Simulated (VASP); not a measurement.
These are PBE GGA, VASP's PBE PAW potentials (set 64) (plane waves; VASP) values and carry that method's errors.

The input files of a VASP run:

KPOINTS:
```
Automatic mesh
0
Gamma
7 7 6
0 0 0
```

**POSCAR**
```
Ga
1
    2.3000393083    -3.8682534031    -0.0000000000
    2.3000393083     3.8682534031     0.0000000000
    0.0000000000     0.0000000000     4.5750761902
Ga
4
Direct
  0.1555270434   0.8444729566   0.9189583854
  0.3444729566   0.6555270434   0.4189583854
  0.6555270434   0.3444729566   0.5810416146
  0.8444729566   0.1555270434   0.0810416146
```

**INCAR**
```
SYSTEM = Ga
PREC = Accurate
ENCUT = 520
EDIFF = 1E-6
NELM = 100
ALGO = Normal
LREAL = .FALSE.
LASPH = .TRUE.
ISMEAR = 1
SIGMA = 0.1
GGA = PE
LMAXMIX = 4
LWAVE = .FALSE.
LCHARG = .FALSE.
IBRION = 2
ISIF = 3
NSW = 60
EDIFFG = -0.02
```

POTCAR, in this order: Ga_d (PBE.64 set). Program: vasp_std.

Output

**OUTCAR**
```
 ion  position               nearest neighbor table
   1  0.156  0.844  0.919-   4 2.52   2 2.71   2 2.71   3 2.77   3 2.77   4 2.82   4 2.82
   2  0.344  0.656  0.419-   3 2.52   1 2.71   1 2.71   4 2.77   4 2.77   3 2.82   3 2.82
   3  0.656  0.344  0.581-   2 2.52   4 2.71   4 2.71   1 2.77   1 2.77   2 2.82   2 2.82
   4  0.844  0.156  0.081-   1 2.52   3 2.71   3 2.71   2 2.77   2 2.77   1 2.82   1 2.82
  LATTYP: Found a base centered orthorhombic cell.
 ALAT       =     4.6000786166
 B/A-ratio  =     1.6818205624
 C/A-ratio  =     0.9945647828
 Subroutine PRICEL returns:
 Original cell was already a primitive cell.
 Subroutine GETGRP returns: Found  8 space group operations
The static configuration has the point symmetry C_2h.
 The point group associated with its full space group is D_2h.
The dynamic configuration has the point symmetry C_2h.
 Subroutine INISYM returns: Found  8 space group operations
 Subroutine IBZKPT returns following result:
 Found     64 irreducible k-points:

 Following reciprocal coordinates:
            Coordinates               Weight
  0.000000  0.000000  0.000000      1.000000
  0.142857  0.000000  0.000000      4.000000
  0.285714  0.000000  0.000000      4.000000
  0.428571 -0.000000  0.000000      4.000000
...
```

**OSZICAR**
```
...
DAV:   5    -0.116959293271E+02   -0.24215E-01   -0.24211E-01  4767   0.444E+00    0.240E+00
DAV:   6    -0.116245108112E+02    0.71419E-01   -0.19999E-01  4783   0.624E+00    0.133E+00
DAV:   7    -0.116116376626E+02    0.12873E-01   -0.59242E-02  5364   0.274E+00    0.301E-01
DAV:   8    -0.116108450721E+02    0.79259E-03   -0.14140E-02  4353   0.139E+00    0.484E-02
DAV:   9    -0.116109999794E+02   -0.15491E-03   -0.10413E-03  4452   0.361E-01    0.249E-02
DAV:  10    -0.116110123707E+02   -0.12391E-04   -0.22575E-04  4645   0.170E-01    0.623E-03
DAV:  11    -0.116110145872E+02   -0.22165E-05   -0.42611E-05  4630   0.816E-02    0.542E-03
DAV:  12    -0.116110139511E+02    0.63610E-06   -0.12485E-05  4630   0.430E-02    0.622E-04
DAV:  13    -0.116110140242E+02   -0.73096E-07   -0.90495E-07  2664   0.874E-03
   1 F= -.11611014E+02 E0= -.11610807E+02  d E =-.116110E+02
       N       E                     dE             d eps       ncg     rms          rms(c)
DAV:   1    -0.116341804905E+02   -0.23167E-01   -0.52686E-01  4633   0.504E+00    0.853E-01
DAV:   2    -0.116212244916E+02    0.12956E-01   -0.27487E-02  4305   0.252E+00    0.519E-01
DAV:   3    -0.116140141914E+02    0.72103E-02   -0.15751E-02  5319   0.158E+00    0.540E-02
DAV:   4    -0.116143257599E+02   -0.31157E-03   -0.50340E-03  4115   0.808E-01    0.393E-02
DAV:   5    -0.116143177432E+02    0.80167E-05   -0.30335E-04  5412   0.187E-01    0.713E-03
DAV:   6    -0.116143203884E+02   -0.26452E-05   -0.31703E-05  4467   0.477E-02    0.330E-03
DAV:   7    -0.116143203891E+02   -0.67485E-09   -0.15546E-06  3029   0.122E-02
   2 F= -.11614320E+02 E0= -.11614080E+02  d E =-.330636E-02
       N       E                     dE             d eps       ncg     rms          rms(c)
DAV:   1    -0.116257738515E+02   -0.11453E-01   -0.28300E-01  4647   0.369E+00    0.625E-01
DAV:   2    -0.116188501436E+02    0.69237E-02   -0.14753E-02  4283   0.188E+00    0.380E-01
DAV:   3    -0.116149940344E+02    0.38561E-02   -0.84082E-03  5353   0.116E+00    0.389E-02
DAV:   4    -0.116151641757E+02   -0.17014E-03   -0.27292E-03  4073   0.597E-01    0.283E-02
DAV:   5    -0.116151628388E+02    0.13369E-05   -0.15761E-04  5456   0.143E-01    0.499E-03
DAV:   6    -0.116151642608E+02   -0.14220E-05   -0.17782E-05  4467   0.370E-02    0.253E-03
DAV:   7    -0.116151642079E+02    0.52945E-07   -0.77461E-07  2424   0.922E-03
   3 F= -.11615164E+02 E0= -.11614869E+02  d E =-.415018E-02
       N       E                     dE             d eps       ncg     rms          rms(c)
DAV:   1    -0.116407939233E+02   -0.25630E-01   -0.46747E-01  4684   0.489E+00    0.963E-01
DAV:   2    -0.116259961371E+02    0.14798E-01   -0.22648E-02  4283   0.261E+00    0.588E-01
DAV:   3    -0.116170865249E+02    0.89096E-02   -0.11861E-02  4726   0.179E+00    0.418E-02
DAV:   4    -0.116175513869E+02   -0.46486E-03   -0.52516E-03  4129   0.787E-01    0.335E-02
DAV:   5    -0.116175519659E+02   -0.57898E-06   -0.20210E-04  5648   0.148E-01    0.101E-02
DAV:   6    -0.116175524953E+02   -0.52946E-06   -0.11706E-05  4464   0.308E-02    0.646E-03
DAV:   7    -0.116175520584E+02    0.43697E-06   -0.17947E-06  2614   0.236E-02
   4 F= -.11617552E+02 E0= -.11617390E+02  d E =-.238785E-02
       N       E                     dE             d eps       ncg     rms          rms(c)
DAV:   1    -0.116404096904E+02   -0.22857E-01   -0.44661E-01  4726   0.479E+00    0.944E-01
DAV:   2    -0.116262927665E+02    0.14117E-01   -0.21806E-02  4234   0.258E+00    0.576E-01
DAV:   3    -0.116177283578E+02    0.85644E-02   -0.11250E-02  4691   0.176E+00    0.399E-02
DAV:   4    -0.116181809520E+02   -0.45259E-03   -0.50812E-03  4094   0.772E-01    0.323E-02
DAV:   5    -0.116181814917E+02   -0.53973E-06   -0.19419E-04  5839   0.138E-01    0.109E-02
DAV:   6    -0.116181817533E+02   -0.26158E-06   -0.80956E-06  3804   0.331E-02
   5 F= -.11618182E+02 E0= -.11618120E+02  d E =-.301755E-02
       N       E                     dE             d eps       ncg     rms          rms(c)
DAV:   1    -0.116326135382E+02   -0.14432E-01   -0.26334E-01  4829   0.588E+00    0.736E-01
DAV:   2    -0.116216296607E+02    0.10984E-01   -0.38690E-02  4815   0.276E+00    0.341E-01
DAV:   3    -0.116184775771E+02    0.31521E-02   -0.41885E-03  5059   0.769E-01    0.842E-02
DAV:   4    -0.116182269813E+02    0.25060E-03   -0.12299E-03  4184   0.337E-01    0.198E-02
DAV:   5    -0.116182262999E+02    0.68138E-06   -0.13141E-04  4854   0.124E-01    0.618E-03
DAV:   6    -0.116182242333E+02    0.20666E-05   -0.40122E-05  4687   0.795E-02    0.267E-03
DAV:   7    -0.116182241366E+02    0.96717E-07   -0.29949E-06  3466   0.172E-02
   6 F= -.11618224E+02 E0= -.11618155E+02  d E =-.423833E-04
       N       E                     dE             d eps       ncg     rms          rms(c)
DAV:   1    -0.116222624045E+02   -0.40382E-02   -0.72663E-02  4829   0.312E+00    0.383E-01
DAV:   2    -0.116192865951E+02    0.29758E-02   -0.10489E-02  4829   0.143E+00    0.178E-01
DAV:   3    -0.116184163774E+02    0.87022E-03   -0.11663E-03  5042   0.409E-01    0.430E-02
DAV:   4    -0.116183457315E+02    0.70646E-04   -0.33985E-04  4175   0.179E-01    0.104E-02
DAV:   5    -0.116183453056E+02    0.42589E-06   -0.36781E-05  4772   0.665E-02    0.347E-03
DAV:   6    -0.116183443258E+02    0.97988E-06   -0.11040E-05  4238   0.418E-02    0.127E-03
DAV:   7    -0.116183443483E+02   -0.22508E-07   -0.69671E-07  2173   0.872E-03
   7 F= -.11618344E+02 E0= -.11618276E+02  d E =-.162595E-03
       N       E                     dE             d eps       ncg     rms          rms(c)
DAV:   1    -0.116184311988E+02   -0.86873E-04   -0.15753E-03  4822   0.458E-01    0.565E-02
DAV:   2    -0.116183661391E+02    0.65060E-04   -0.22936E-04  4829   0.212E-01    0.262E-02
DAV:   3    -0.116183476553E+02    0.18484E-04   -0.24846E-05  5058   0.595E-02    0.642E-03
DAV:   4    -0.116183464513E+02    0.12039E-05   -0.71971E-06  4101   0.259E-02    0.153E-03
DAV:   5    -0.116183464668E+02   -0.15514E-07   -0.65537E-07  2047   0.953E-03
   8 F= -.11618346E+02 E0= -.11618278E+02  d E =-.164714E-03
       N       E                     dE             d eps       ncg     rms          rms(c)
DAV:   1    -0.116183837434E+02   -0.37292E-04   -0.68204E-04  4822   0.301E-01    0.376E-02
DAV:   2    -0.116183552699E+02    0.28474E-04   -0.10075E-04  4829   0.141E-01    0.174E-02
DAV:   3    -0.116183467689E+02    0.85009E-05   -0.10869E-05  4962   0.396E-02    0.427E-03
DAV:   4    -0.116183458664E+02    0.90254E-06   -0.29730E-06  2903   0.174E-02
   9 F= -.11618346E+02 E0= -.11618278E+02  d E =-.164113E-03
       N       E                     dE             d eps       ncg     rms          rms(c)
DAV:   1    -0.116183562181E+02   -0.94492E-05   -0.18088E-04  4822   0.157E-01    0.191E-02
DAV:   2    -0.116183485630E+02    0.76551E-05   -0.27127E-05  4759   0.728E-02    0.874E-03
DAV:   3    -0.116183465601E+02    0.20029E-05   -0.24660E-06  2302   0.201E-02    0.219E-03
DAV:   4    -0.116183465011E+02    0.58948E-07   -0.97847E-07  2329   0.938E-03
  10 F= -.11618347E+02 E0= -.11618278E+02  d E =-.164748E-03
       N       E                     dE             d eps       ncg     rms          rms(c)
DAV:   1    -0.116200565083E+02   -0.17099E-02   -0.40972E-02  4789   0.169E+00    0.253E-01
DAV:   2    -0.116189532959E+02    0.11032E-02   -0.40503E-03  4649   0.962E-01    0.140E-01
DAV:   3    -0.116184210080E+02    0.53229E-03   -0.91912E-04  5909   0.342E-01    0.246E-02
DAV:   4    -0.116184354727E+02   -0.14465E-04   -0.30245E-04  4122   0.159E-01    0.100E-02
DAV:   5    -0.116184328750E+02    0.25977E-05   -0.21835E-05  4853   0.436E-02    0.452E-03
DAV:   6    -0.116184326955E+02    0.17948E-06   -0.35263E-06  3235   0.238E-02
  11 F= -.11618433E+02 E0= -.11618346E+02  d E =-.861944E-04
```

**OUTCAR**
```
------------------------ aborting loop because EDIFF is reached ----------------------------------------
  FORCE on cell =-STRESS in cart. coord.  units (eV):
  Direction    XX          YY          ZZ          XY          YZ          ZX
  --------------------------------------------------------------------------------------
  Total       -0.0038573      0.0245601     -0.0469251      0.0000000     -0.0000000      0.0000000
  in kB       -0.0760734      0.4843794     -0.9254646      0.0000000     -0.0000000      0.0000000
  external PRESSURE =      -0.1723862 kB  Pullay stress =       0.0000000 kB
  volume of cell :       81.24
      direct lattice vectors                 reciprocal lattice vectors
     2.256616341 -3.882977981 -0.000000000     0.221570672 -0.128767148  0.000000000
     2.256616341  3.882977981  0.000000000     0.221570672  0.128767148 -0.000000000
     0.000000000  0.000000000  4.635568907     0.000000000 -0.000000000  0.215723252
 POSITION                                       TOTAL-FORCE (eV/Angst)
 -----------------------------------------------------------------------------------
      2.25662      2.67405      4.25649         0.000000     -0.009087     -0.004523
      2.25662      1.20893      1.93870         0.000000      0.009087     -0.004523
      2.25662     -1.20893      2.69687         0.000000     -0.009087      0.004523
      2.25662     -2.67405      0.37908         0.000000      0.009087      0.004523
 -----------------------------------------------------------------------------------
    total drift:                                0.000000      0.000000     -0.000000
  FREE ENERGIE OF THE ION-ELECTRON SYSTEM (eV)
  ---------------------------------------------------
  free  energy   TOTEN  =       -11.6184326955 eV

  energy  without entropy=      -11.6181731287  energy(sigma->0) =      -11.61834617

 reached required accuracy - stopping structural energy minimisation
```
(Selected blocks of OUTCAR.)

### CONTCAR
```
Ga
   1.00000000000000
     2.2566163413999445   -3.8829779806818716   -0.0000000000000000
     2.2566163413999445    3.8829779806818716    0.0000000000000000
     0.0000000000000000    0.0000000000000000    4.6355689070050143
  Ga
     4
Direct
     0.1556700887684127    0.8443299112315875    0.9182227935763371
     0.3443299112315873    0.6556700887684125    0.4182227935763368
     0.6556700887684125    0.3443299112315873    0.5817772064236629
     0.8443299112315875    0.1556700887684127    0.0817772064236631
```

The compound is Ga in the alpha structure. This run relaxes it. Symmetry was kept, so distortions that lower it aren't found. The start is the result of an earlier pass.
